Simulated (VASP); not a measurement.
OSZICAR of a VASP run on CsSnBr3 (relaxed from the cubic-perovskite structure, space group Pm-3m):

**OSZICAR**
```
       N       E                     dE             d eps       ncg     rms          rms(c)
DAV:   1     0.361138062504E+03    0.36114E+03   -0.16826E+04   528   0.134E+03
DAV:   2     0.282351363667E+02   -0.33290E+03   -0.32483E+03   644   0.311E+02
DAV:   3    -0.147421277438E+02   -0.42977E+02   -0.42707E+02   590   0.125E+02
DAV:   4    -0.163141065616E+02   -0.15720E+01   -0.15631E+01   648   0.286E+01
DAV:   5    -0.163533259390E+02   -0.39219E-01   -0.39145E-01   634   0.406E+00    0.462E+00
DAV:   6    -0.158273771740E+02    0.52595E+00   -0.10098E+00   718   0.538E+00    0.259E+00
DAV:   7    -0.157826254523E+02    0.44752E-01   -0.41207E-01   668   0.287E+00    0.101E+00
DAV:   8    -0.157915755740E+02   -0.89501E-02   -0.45602E-02   606   0.155E+00    0.171E-01
DAV:   9    -0.157919111273E+02   -0.33555E-03   -0.42875E-03   712   0.468E-01    0.926E-02
DAV:  10    -0.157923335979E+02   -0.42247E-03   -0.83797E-04   610   0.160E-01    0.431E-02
DAV:  11    -0.157923779445E+02   -0.44347E-04   -0.14970E-04   660   0.970E-02    0.808E-03
DAV:  12    -0.157923806302E+02   -0.26857E-05   -0.25187E-05   662   0.537E-02    0.840E-03
DAV:  13    -0.157923804267E+02    0.20358E-06   -0.18686E-06   474   0.888E-03
   1 F= -.15792380E+02 E0= -.15792380E+02  d E =-.397276E-15
```

Q: Which electronic solver shows in the log?

A: It is blocked Davidson (ALGO = Normal, or the opening steps of other solvers). The INCAR had ALGO = Normal.

Q: Can the final energy be trusted as converged?

A: The calculation finished and met its thresholds. It stopped with EDIFF = 1E-6, NELM = 100 (PBE GGA, plane waves, VASP's PBE PAW potentials (set 64)).

The structure was generated: CsSnBr3 was put into the cubic-perovskite type (Pm-3m), which need not be its known phase. It was relaxed first, which changed the volume by +20 %.
